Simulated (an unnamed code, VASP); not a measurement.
# Ni (free-standing triangular Ni monolayer, spacing 2.356 A): VASP beside the unnamed code

Aim: how closely do two programs agree when they are given the same cell, functional and k mesh? The cell is taken from a series of runs on this material, whose earlier steps may have relaxed, scaled, displaced or heated it; both programs get it as it stands.

Program: the unnamed code. Level of theory: plane waves, with VASP 6.6.1 beside it; PBE. Results are calculated unless marked as measured.

### Step 1. The structure

The cell holds 1 atom: 1 Ni. Its edges and angles: a = 2.107 Å, b = 2.107 Å, c = 14.000 Å, α = 90.0°, β = 90.0°, γ = 120.0°. As first built, before any earlier steps moved the atoms or strained the cell (in the runner's words): model lattice. Vacuum lies along c.

### Step 2. The unnamed code: single point, PBE, pair 1

The unnamed code runs on its PAW soft_1 files.

A single point takes one fixed geometry, so differences don't come from the geometry; what else differs is listed under the comparison.

The input, input.yaml:

```yaml
crystal:
  lattice:
    - [2.10727046, 0.0, 0.0]
    - [-1.05363523, 1.82494989, 0.0]
    - [0.0, 0.0, 14.0]
  atoms:
    - { symbol: Ni, position: [0.0, 0.0, 0.5] }
kpoints:
  mp_grid: { grid: [28, 28, 1] }
hamiltonian:
  xc: pbe
  pseudopotentials: { kind: paw, paw: { folder: soft_1 } }
scf:
  occupations: { method: fermi_dirac, width: 0.05 }
  max_iter: 120
  convergence: { dr2_threshold: 1.0e-08 }
basis:
  ecutwfc: 420.0
output:
  stress: true
```

The run is started by

```
dft run input.yaml --threads 1 --pin off --max-ram 2560MiB --backend cpu --events-out ev --progress --plain --runs-dir out
```

Numbers of over 12 decimals in the logs are rounded to 6 here.

What it wrote:

```text
Warning: crystal.lattice misses the space group found at crystal.symmetry.tolerance 1.0e-5 in a digit that the deck types, which is why this is a warning: making the lattice exact moves one of its numbers by a whole unit of that number's last typed decimal, or more. The operation that it misses by the most changes a squared length by the fraction 1.32e-7. The run uses the lattice that is a stretch of the typed one, w [...]
Warning: output.stress: scf.convergence.dr2_threshold = 1e-8 eV is looser than the 1e-10 eV advised for a printed stress (1e-10 eV for each atom of the cell: 1). What an SCF threshold leaves in a stress goes as its square root, and in the free energy as the threshold itself, and one threshold admits the most on a small cell: [figures from the program's tests cut] Set scf.convergence.dr2_threshold to 1e-10 eV or tighter. The threshold is an SCF's pass mark: one that does not reach it within its budget of iterations ends unconverged, or closes short of it on a stop that the run arms, and scf.convergence.dr2_threshold's page says what that costs each kind of run
Engine: dft, x86_64-unknown-linux-gnu
Pseudopotentials: kind: paw
Pseudopotential: Ni, paw, valence charge 18, recommended cutoff 420 eV (normal), soft_1/Ni.paw
Functional definition: PBE
  parameter kappa = 0.804
  parameter beta = 0.066725
  exchange = pbe_x(kappa = kappa, mu = beta*pi^2/3)
  correlation = pbe_c(beta = beta)
Crystal: 1 atoms, lattice volume = 53.839 Å³
Basis set: ecut = 420 eV, 1091 PW (Γ)
Bands: 13, of which v1, the nominal top of the filled ones, is band 9 counted from 1 (8 counted from 0)
Symmetry: 24 space group operations
Space group: P6/mmm (ITA 191), of the structure as read, at distance tolerance 3.8e-5 Å
k-points: 80 of 784
Non-local potential: Ni, projectors of the file, l = 0: 3, l = 1: 2, l = 2: 3, l = 3: 1
PAW form: soft (Blöchl's): semilocal exchange-correlation on the pseudo side does not see the compensation charge
PAW one-centre angular grid: Ni, 590 points (default); XC on 64 Gauss nodes
Initial density: superposition of atomic densities (neutral atoms: chi_scale 0, normalization atom)
Initial wavefunctions: pseudopotential atomic-orbital guess
Functional: x = pbe(κ = 0.804, μ = 0.219515), c = pbe(β = 0.066725)
SCF iter   1: F=—  HF=-5838.429651 eV  |F-HF|=—  |Δ(HF+E_count)|=         —  Δρ=6.28e-2  dr2=2.08e0  ethr=3.10e-3  ⟨swp⟩=6.7  Hψ=6682  notcnv=0
preconditioner: auto → LDOS  [metal: Δε(μ)=0.046 eV  Ē_g=12.219 eV  σ=0.050 eV  W_gap=0.22  n_scr=10 (ndim 8)  ℏωp=16.0 eV  f_vac=0.698  D(μ)=1.93/eV (n_scr^D=10)  β→1.0]
SCF iter   2: F=—  HF=-5839.348889 eV  |F-HF|=—  |Δ(HF+E_count)|=   9.19e-1  Δρ=1.69e-1  dr2=9.20e0  ethr=3.10e-3  ⟨swp⟩=3.1  Hψ=3111  notcnv=0  recentre
SCF iter   3: F=—  HF=-5838.020921 eV  |F-HF|=—  |Δ(HF+E_count)|=    1.33e0  Δρ=3.98e-2  dr2=7.06e-1  ethr=3.10e-3  ⟨swp⟩=3.8  Hψ=3417  notcnv=0
SCF iter   4: F=—  HF=-5837.872302 eV  |F-HF|=—  |Δ(HF+E_count)|=   1.49e-1  Δρ=2.17e-3  dr2=1.57e-3  ethr=3.10e-3  ⟨swp⟩=2.9  Hψ=2019  notcnv=0
SCF iter   5: F=—  HF=-5837.873348 eV  |F-HF|=—  |Δ(HF+E_count)|=   1.05e-3  Δρ=9.02e-4  dr2=8.46e-5  ethr=8.74e-6  ⟨swp⟩=2.6  Hψ=2186  notcnv=0
SCF iter   6: F=—  HF=-5837.873257 eV  |F-HF|=—  |Δ(HF+E_count)|=   9.08e-5  Δρ=1.77e-4  dr2=3.64e-6  ethr=4.70e-7  ⟨swp⟩=2.5  Hψ=1787  notcnv=0
SCF iter   7: F=—  HF=-5837.873274 eV  |F-HF|=—  |Δ(HF+E_count)|=   1.69e-5  Δρ=1.39e-4  dr2=5.80e-6  ethr=2.02e-8  ⟨swp⟩=2.7  Hψ=1989  notcnv=0
SCF iter   8: F=—  HF=-5837.873275 eV  |F-HF|=—  |Δ(HF+E_count)|=   9.43e-7  Δρ=1.31e-5  dr2=9.44e-8  ethr=2.02e-8  ⟨swp⟩=2.4  Hψ=1434  notcnv=0
SCF iter   9: F=-5837.873275 eV  HF=-5837.873275 eV  |F-HF|=7.39e-10  |Δ(HF+E_count)|=   8.31e-8  Δρ=1.13e-6  dr2=5.24e-10  ethr=5.56e-11  ⟨swp⟩=6.2  Hψ=4277  notcnv=0
SCF 1 converged in 9 iterations: F = -5837.873275 eV  dr2 = 5.24e-10
  greatest PAW one-centre occupation: 1.000 electrons in one spin orbital (limit 2), on the Ni atom at site 0 (counted from 0), in its partial waves of l = 1
SCF converged after 9 iterations
Free energy (F): -5837.873275 eV
Harris-Foulkes:  -5837.873275 eV  (|F-HF|=7.39e-10)
Internal energy: -5837.856039 eV  (E = F + TS)
E sigma→0 (E₀):  -5837.864657 eV
Entropy (-TS):   -0.017236 eV (-17.236 meV/atom)
Fermi energy:    -1.078381 eV
--- Per-component energies (eV) ---
  E_band       = -629.780991
  E_kinetic    = 344.411416
  E_local      = -16938.638636  (includes V_loc(G=0)·N_el)
  E_nonlocal   = -114.137469
  E_hartree    = 8415.595526
  E_xc         = -113.433138
  E_vxc        = -146.350652  (∫ρ·V_xc dr)
  E_paw        = -1660.488591  (= ΣΔE_a)
  E_vpaw       = -606.260755  (= ΣTr[D̂ρ^β])
  E_aug_tail   = 0.000938  (compensation charges beyond the density's cutoff)
  E_ewald      = 4228.833916
  E_smearing   = -0.017236  (= −TS)
  E_closure    = -0.000000  (closes the sum)
  Σ components = -5837.873275   (vs F -5837.873275, Δ=0.00e0)
--- Stress (GPa, compression-positive) ---
       19.599452       0.000000       0.000000
        0.000000      19.599452       0.000000
        0.000000       0.000000      -0.001119
  P = ⅓ Tr σ = 13.0659 GPa (130.659 kbar)
```

Wall time 2.5 s (1 thread of Intel Xeon Platinum 8488C (Sapphire Rapids), shared host); peak memory 0.39 GiB.

### Step 3. VASP: single point, PBE, pair 1

The same cell, functional, mesh and smearing now go to VASP, with its own data sets.

Lines of VASP's logs that name or quote its potential files are left out.

The input, INCAR:

```
SYSTEM = Ni
PREC = Accurate
ENCUT = 600
EDIFF = 1E-06
NELM = 120
ISMEAR = -1
SIGMA = 0.05
LREAL = .FALSE.
ALGO = Normal
GGA = PE
NBANDS = 11
LASPH = .TRUE.
LORBIT = 11
LWAVE = .FALSE.
LCHARG = .FALSE.
ISIF = 2
GGA_COMPAT = .FALSE.
```

The input, POSCAR:

```
Ni
1.0
    2.1072704600      0.0000000000      0.0000000000
   -1.0536352300      1.8249498900      0.0000000000
    0.0000000000      0.0000000000     14.0000000000
Ni
1
Direct
    0.0000000000      0.0000000000      0.5000000000
```

The input, KPOINTS:

```
Automatic mesh
0
Gamma
28 28 1
0 0 0
```

The projector-augmented-wave data sets are Ni (PBE family, release 64).

The run is started by

```
mpirun -np 1 vasp_std
```

What it wrote:

```text
[banner, memory and clock lines left out]
running    1 mpi-ranks, on    1 nodes
 distrk:  each k-point on    1 cores,    1 groups
 distr:  one band on    1 cores,    1 groups

 POSCAR found type information on POSCAR Ni
 POSCAR found :  1 types and       1 ions
 LDA part: xc-table for (Slater+PW92), standard interpolation
 POSCAR, INCAR and KPOINTS ok, starting setup
 FFT: planning ... GRIDC
 FFT: planning ... GRID_SOFT
 FFT: planning ... GRID
 WAVECAR not read
 entering main loop
       N       E                     dE             d eps       ncg     rms          rms(c)
DAV:   1     0.469499348728E+02    0.46950E+02   -0.48400E+03  1760   0.907E+02
DAV:   2    -0.262433709775E+01   -0.49574E+02   -0.46714E+02  1829   0.170E+02
DAV:   3    -0.433179637628E+01   -0.17075E+01   -0.16927E+01  2055   0.395E+01
DAV:   4    -0.435075029850E+01   -0.18954E-01   -0.18952E-01  2192   0.439E+00
DAV:   5    -0.435117657136E+01   -0.42627E-03   -0.42626E-03  2054   0.535E-01    0.104E+01
DAV:   6    -0.408640008768E+01    0.26478E+00   -0.13707E+01  2009   0.466E+01    0.716E+00
DAV:   7    -0.367910337879E+01    0.40730E+00   -0.40604E+00  2045   0.240E+01    0.309E+00
DAV:   8    -0.363290704932E+01    0.46196E-01   -0.94287E-02  1941   0.359E+00    0.616E-01
DAV:   9    -0.362876624809E+01    0.41408E-02   -0.12726E-02  2074   0.136E+00    0.130E-01
DAV:  10    -0.362791547793E+01    0.85077E-03   -0.49989E-04  1921   0.191E-01    0.463E-02
DAV:  11    -0.362734952391E+01    0.56595E-03   -0.45336E-04  1889   0.234E-01    0.341E-02
DAV:  12    -0.362727661932E+01    0.72905E-04   -0.13504E-04  1916   0.681E-02    0.222E-02
DAV:  13    -0.362717600883E+01    0.10061E-03   -0.10327E-04  1805   0.676E-02    0.853E-03
DAV:  14    -0.362734907674E+01   -0.17307E-03   -0.14843E-05  1892   0.278E-02    0.117E-02
DAV:  15    -0.362741490814E+01   -0.65831E-04   -0.73506E-06  1847   0.155E-02    0.274E-03
DAV:  16    -0.362750417414E+01   -0.89266E-04   -0.12003E-05  1825   0.112E-02    0.213E-03
DAV:  17    -0.362751446720E+01   -0.10293E-04   -0.60687E-07  1926   0.304E-03    0.499E-04
DAV:  18    -0.362751888836E+01   -0.44212E-05   -0.32160E-07  1802   0.195E-03    0.244E-04
DAV:  19    -0.362751911027E+01   -0.22192E-06   -0.41968E-09  1859   0.393E-04
   1 F= -.36275191E+01 E0= -.36187895E+01  d E =-.174593E-01
```

From OUTCAR (step 3):

```text
ion  position               nearest neighbor table
   1  0.000  0.000  0.500-

  LATTYP: Found a hexagonal cell.
 ALAT       =     2.1072704600
 C/A-ratio  =     6.6436654742

 Subroutine GETGRP returns: Found 24 space group operations
 (whereof 24 operations were pure point group operations)

The static configuration has the point symmetry D_6h.

 Found     80 irreducible k-points:

   k-points           NKPTS =     80   k-points in BZ     NKDIM =     80   number of bands    NBANDS=     11

   dimension x,y,z NGX =    18 NGY =   18 NGZ =  112
   dimension x,y,z NGXF=    36 NGYF=   36 NGZF=  224

   ENCUT  =  600.0 eV  44.10 Ry    6.64 a.u.   4.21  4.21 27.96*2*pi/ulx,y,z

   NELECT =      10.0000    total number of electrons

 k-points in reciprocal lattice and weights: Automatic mesh
   0.00000000  0.00000000  0.00000000       0.001
   0.03571429  0.00000000  0.00000000       0.008
   0.07142857  0.00000000  0.00000000       0.008
   0.10714286  0.00000000  0.00000000       0.008
   0.14285714  0.00000000  0.00000000       0.008
   0.17857143  0.00000000  0.00000000       0.008
   0.21428571  0.00000000  0.00000000       0.008
   0.25000000  0.00000000  0.00000000       0.008
   0.28571429  0.00000000  0.00000000       0.008
[...]
0.35714286  0.28571429  0.00000000       0.008
   0.32142857  0.32142857  0.00000000       0.008

 average (electrostatic) potential at core
       1 -94.1545

 E-fermi :  -2.7921

 k-point     1 :       0.0000    0.0000    0.0000
  band No.  band energies     occupation
      1     -10.0581      2.00000
      2      -5.2360      2.00000
      3      -5.2360      2.00000
      4      -5.2305      2.00000
      5      -2.5097      0.00703
      6      -2.4862      0.00440
      7      -2.4862      0.00440
      8       2.4991      0.00000
      9       3.4019      0.00000
    ...

 k-point     2 :       0.0357    0.0000    0.0000
  band No.  band energies     occupation
      1      -9.9899      2.00000
      2      -5.2655      2.00000
      3      -5.2042      2.00000
      4      -5.1994      2.00000
      5      -2.9423      1.90550
      6      -2.4943      0.00517
      7      -2.0293      0.00000
      8       2.5544      0.00000
      9       3.4653      0.00000
     10       4.0799      0.00000
    ...

 k-point     3 :       0.0714    0.0000    0.0000
  band No.  band energies     occupation
      1      -9.7880      2.00000
      2      -5.3497      2.00000
      3      -5.1265      2.00000
      4      -5.0910      2.00000
      5      -3.3667      1.99998
      6      -2.5180      0.00830
      7      -1.5293      0.00000
      8       2.7203      0.00000
      9       3.6548      0.00000
     10       4.2443      0.00000
    ...

  Total        6.4982804      6.4982814     -0.0079989      0.0000000      0.0000000     -0.0000000
  in kB      193.3792040    193.3792335     -0.2380358      0.0000000      0.0000000     -0.0000000
  external PRESSURE =     128.8401339 kB  Pullay stress =       0.0000000 kB

  energy-cutoff  :      600.00
  volume of cell :       53.84
      direct lattice vectors                 reciprocal lattice vectors
     2.107270460  0.000000000  0.000000000     0.474547534  0.273980126  0.000000000
    -1.053635230  1.824949890  0.000000000     0.000000000  0.547960251  0.000000000
     0.000000000  0.000000000 14.000000000     0.000000000  0.000000000  0.071428571

 POSITION                                       TOTAL-FORCE (eV/Angst)
 -----------------------------------------------------------------------------------
      0.00000      0.00000      7.00000         0.000000      0.000000      0.000000
 -----------------------------------------------------------------------------------
    total drift:                               -0.000000     -0.000000      0.000000

  FREE ENERGIE OF THE ION-ELECTRON SYSTEM (eV)
  ---------------------------------------------------
  free  energy   TOTEN  =        -3.6275191103 eV

  energy  without entropy=       -3.6100597946  energy(sigma->0) =       -3.61878945

 total charge
# of ion       s       p       d       tot
------------------------------------------
    1        0.699   0.588   8.470   9.756

[... 3 further parts left out ...]
```

This run has no spin polarisation, so a moment on Ni, if there is one, isn't seen.

### Step 4. Comparison

Known differences besides the potentials themselves: the data sets hold 18 valence electrons in the unnamed code (on its PAW soft_1 files) and 10 in VASP; the cutoff is 420 eV in the unnamed code and 600 eV in VASP. Total energies have different zeros and are not compared.

Compared:

```
      quantity  unnamed  VASP  difference
pressure (GPa)   13.07  12.88       +0.18
```

Where the cell holds vacuum, a pressure given here is an average over it and none of the material.

### Step 5. The unnamed code: single point, PBE, pair 2

With cell and atoms fixed, the geometry can't cause a difference; cores, projectors, grids and the points listed under the comparison can.

The cell is taken from a series of runs on this material, whose earlier steps may have relaxed, scaled, displaced or heated it; both programs get it as it stands.

input.yaml: that of step 2 with these lines changed.

```diff
@@ -2,4 +2,4 @@
   lattice:
-    - [2.10727046, 0.0, 0.0]
-    - [-1.05363523, 1.82494989, 0.0]
+    - [2.1975305, 0.0, 0.0]
+    - [-1.09876525, 1.90311738, 0.0]
     - [0.0, 0.0, 14.0]
```

The run is started by

```
dft run input.yaml --threads 1 --pin off --max-ram 2560MiB --backend cpu --events-out ev --progress --plain --runs-dir out
```

What it wrote:

```text
[...]
Crystal: 1 atoms, lattice volume = 58.550 Å³
Basis set: ecut = 420 eV, 1163 PW (Γ)
Bands: 13, of which v1, the nominal top of the filled ones, is band 9 counted from 1 (8 counted from 0)
Symmetry: 24 space group operations
[...]
k-points: 80 of 784
[...]
SCF iter   1: F=—  HF=-5838.815360 eV  |F-HF|=—  |Δ(HF+E_count)|=         —  Δρ=6.31e-2  dr2=2.10e0  ethr=3.10e-3  ⟨swp⟩=6.4  Hψ=6467  notcnv=0
[...]
SCF iter   9: F=-5838.281956 eV  HF=-5838.281956 eV  |F-HF|=1.64e-9  |Δ(HF+E_count)|=   5.53e-9  Δρ=1.00e-6  dr2=3.20e-10  ethr=4.95e-11  ⟨swp⟩=3.0  Hψ=4184  notcnv=0
SCF 1 converged in 9 iterations: F = -5838.281956 eV  dr2 = 3.20e-10
[...]
SCF converged after 9 iterations
Free energy (F): -5838.281956 eV
[...]
Internal energy: -5838.259581 eV  (E = F + TS)
E sigma→0 (E₀):  -5838.270768 eV
Entropy (-TS):   -0.022374 eV (-22.374 meV/atom)
Fermi energy:    -1.411047 eV
[...]
--- Stress (GPa, compression-positive) ---
        9.069321       0.000000      -0.000000
        0.000000       9.069321       0.000000
       -0.000000       0.000000      -0.000720
  P = ⅓ Tr σ = 6.0460 GPa (60.460 kbar)
```

Wall time 2.8 s (1 thread of Intel Xeon Platinum 8488C (Sapphire Rapids), shared host); peak memory 0.39 GiB.

### Step 6. VASP: single point, PBE, pair 2

The same cell, functional, mesh and smearing now go to VASP, with its own data sets.

INCAR is that of step 3.

The input, POSCAR:

```
Ni
1.0
    2.1975305000      0.0000000000      0.0000000000
   -1.0987652500      1.9031173800      0.0000000000
    0.0000000000      0.0000000000     14.0000000000
Ni
1
Direct
    0.0000000000      0.0000000000      0.5000000000
```

KPOINTS is that of step 3.

The run is started by

```
mpirun -np 1 vasp_std
```

What it wrote:

```text
[... set-up lines as in an earlier step ...]
 entering main loop
       N       E                     dE             d eps       ncg     rms          rms(c)
DAV:   1     0.456525675503E+02    0.45653E+02   -0.46874E+03  1760   0.883E+02
DAV:   2    -0.325174289362E+01   -0.48904E+02   -0.45820E+02  1839   0.166E+02
DAV:   3    -0.480216795914E+01   -0.15504E+01   -0.15414E+01  2047   0.374E+01
DAV:   4    -0.482006530571E+01   -0.17897E-01   -0.17895E-01  2255   0.412E+00
[...]
DAV:  17    -0.403208340810E+01   -0.28408E-04   -0.25596E-06  1852   0.516E-03    0.125E-03
DAV:  18    -0.403209171577E+01   -0.83077E-05   -0.63175E-07  1817   0.294E-03    0.329E-04
DAV:  19    -0.403209266092E+01   -0.94515E-06   -0.47083E-08  1826   0.940E-04
   1 F= -.40320927E+01 E0= -.40207457E+01  d E =-.226940E-01
```

(Continued in part 2 of 2.)

[Lines on the potential files, build, host, timing and source positions are cut from VASP's logs without a mark.]

[Logs are printed without paths, hosts, clocks, repeated set-up lines and the standing remarks that a program may print on its own settings, such as how far it seeks lower states.]

[Hosts, paths, dates, database ids (printed as entryN), source tags and the programs' standing remarks are cut or masked in the printed files.]

[VASP runs that did not converge can be left out without a line of their own.]
